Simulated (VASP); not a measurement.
All values below come from PBE GGA, VASP's PBE PAW potentials (set 64) (plane waves; VASP).

VASP ran on this input.

KPOINTS:
```
k-points along high-symmetry lines
15
Line-mode
Reciprocal
  0.000000   0.000000   0.000000 ! GAMMA
 -0.500000  -0.500000   0.000000 ! X

 -0.500000  -0.500000   0.000000 ! X
 -0.375000  -0.375000   0.250000 ! U

 -0.375000  -0.000000   0.375000 ! K
  0.000000   0.000000   0.000000 ! GAMMA

  0.000000   0.000000   0.000000 ! GAMMA
 -0.000000  -0.000000   0.500000 ! L

 -0.000000  -0.000000   0.500000 ! L
 -0.500000  -0.250000   0.250000 ! W

 -0.500000  -0.250000   0.250000 ! W
 -0.500000  -0.500000   0.000000 ! X
```

### POSCAR
```
HgS
4.2430260
  0.0000000000   0.7071067393   0.7071067393
  0.7071067393   0.0000000000   0.7071067393
  0.7071067393   0.7071067393   0.0000000000
Hg S
1 1
Cart
  0.0000000000   0.0000000000   0.0000000000
  0.3535533696   0.3535533696   0.3535533696
```

### INCAR
```
! general
SYSTEM  = HgS
PREC    = Accurate
ENCUT   = 520   ! plane-wave cut-off (eV)
LREAL   = F
LASPH   = T   ! aspherical one-centre terms
ICHARG  = 11

! electronic loop
EDIFF   = 1E-6   ! SCF stop (eV)
NELM    = 100
ALGO    = Normal   ! blocked Davidson
LMAXMIX = 6

! smearing
ISMEAR  = 0
SIGMA   = 0.05   ! width (eV)

! functional
GGA     = PE   ! PBE

! output
LWAVE   = F
LCHARG  = F
```

POTCAR, in this order: Hg S (PBE.64 set). Program: vasp_std. Read from the step before: CHGCAR.

The run wrote:

**OSZICAR**
```
       N       E                     dE             d eps       ncg     rms          rms(c)
DAV:   1     0.114918399687E+03    0.11492E+03   -0.88699E+03  2348   0.124E+03
DAV:   2     0.109727454341E+01   -0.11382E+03   -0.10808E+03  2680   0.288E+02
DAV:   3    -0.379355371330E+01   -0.48908E+01   -0.48464E+01  2765   0.601E+01
DAV:   4    -0.383380439571E+01   -0.40251E-01   -0.40037E-01  2670   0.554E+00
DAV:   5    -0.383438130241E+01   -0.57691E-03   -0.57689E-03  2800   0.659E-01
DAV:   6    -0.383439359755E+01   -0.12295E-04   -0.12295E-04  2765   0.905E-02
DAV:   7    -0.383439392000E+01   -0.32245E-06   -0.32262E-06  2780   0.138E-02
   1 F= -.38343939E+01 E0= -.38327562E+01  d E =-.327546E-02
```

OUTCAR:
```
 val. band max:        1.3920977810   @ k =   0.0000   0.0000   0.0000

 cond. band min:       1.5248160980   @ k =   0.0000   0.0000   0.0357



 k-point     1 :       0.0000    0.0000    0.0000
  band No.  band energies     occupation
      1     -11.3435      2.00000
      2      -5.2632      2.00000
      3      -5.2632      2.00000
      4      -5.2632      2.00000
      5      -4.4996      2.00000
      6      -4.4996      2.00000
      7       0.8464      2.00000
      8       1.3921      1.50399
      9       1.3921      1.50399
     10       1.3921      1.50398
     11       7.5205      0.00000
     12       7.5205      0.00000
     13       7.5205      0.00000

 k-point     2 :      -0.0357   -0.0357    0.0000
  band No.  band energies     occupation
      1     -11.3362      2.00000
      2      -5.2634      2.00000
      3      -5.2580      2.00000
      4      -5.2580      2.00000
      5      -4.5019      2.00000
      6      -4.4980      2.00000
      7       0.6633      2.00000
      8       1.3622      1.87283
      9       1.3622      1.87283
     10       1.5832      0.00000
     11       7.4288      0.00000
     12       7.5559      0.00000
     13       7.5559      0.00000

 k-point     3 :      -0.0714   -0.0714    0.0000
  band No.  band energies     occupation
      1     -11.3146      2.00000
      2      -5.2637      2.00000
      3      -5.2425      2.00000
      4      -5.2425      2.00000
      5      -4.5085      2.00000
      6      -4.4933      2.00000
      7       0.3461      2.00000
      8       1.2754      1.99993
      9       1.2754      1.99993
     10       1.9229      0.00000
     11       7.1906      0.00000
     12       7.6603      0.00000
     13       7.6603      0.00000

 k-point     4 :      -0.1071   -0.1071    0.0000
  band No.  band energies     occupation
      1     -11.2795      2.00000
      2      -5.2629      2.00000
      3      -5.2170      2.00000
      4      -5.2170      2.00000
...
```

The density is held fixed in this step, so its total energy and stress have no physical meaning. Unless said otherwise, spin-orbit coupling is left out, though it shifts the bands of the heavy elements here.

The compound is HgS in the zinc blende structure, metacinnabar; cinnabar is the stable form. It was relaxed first, which changed the volume by +8 %.
